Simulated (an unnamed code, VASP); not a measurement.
# Two plane-wave programs on NbB5

```
Nb B
1.0
     4.22819    0.00000    0.00000
    -2.11410    3.66172    0.00000
     0.00000    0.00000    2.93743
Nb B
1 5
Direct
  0.00000 0.00000 0.00000
  0.00000 0.50000 0.50000
  0.33333 0.66667 0.00000
  0.66667 0.33333 0.00000
  0.50000 0.00000 0.50000
  0.50000 0.50000 0.50000
```

Change from the starting cell: species swapped into the SrCu5 type (P6/mmm, No. 191).

Alike in both runs: functional PBE; k mesh 12 × 12 × 12; occupations gaussian, width 0.1 eV; no spin polarisation.

The unnamed code relaxed the structure, and its values are those at the end. VASP's run is a single point on that final structure, the one shown.

```csv
,VASP,unnamed code
version,VASP 6.6.1,unnamed code
potentials or method,"VASP PAW PBE potentials, release 64 (Nb_sv, B)","scalar-relativistic, plane waves, PAW"
plane-wave cutoff (eV),520,420
valence electrons in the cell,28,28
```

```tsv
	VASP	unnamed code	unnamed code less VASP
gap on the k mesh at the Fermi level (eV)	none	none	-
pressure (GPa)	-0.3	0.0	+0.25
```

A gap of «none» marks a metal or a gap that the smearing closes.

Run times:

- unnamed code: 33 s of wall time on 1 thread of an Arm Neoverse V1, started by `dft run input.yaml --threads 1 --pin off --max-ram 2048MiB --backend cpu --events-out ev --progress --plain --runs-dir out`.

Each run was timed once on a shared host, so it is rough. The unnamed code's time covers its whole relaxation, of 4 steps. The unnamed code was a development build.
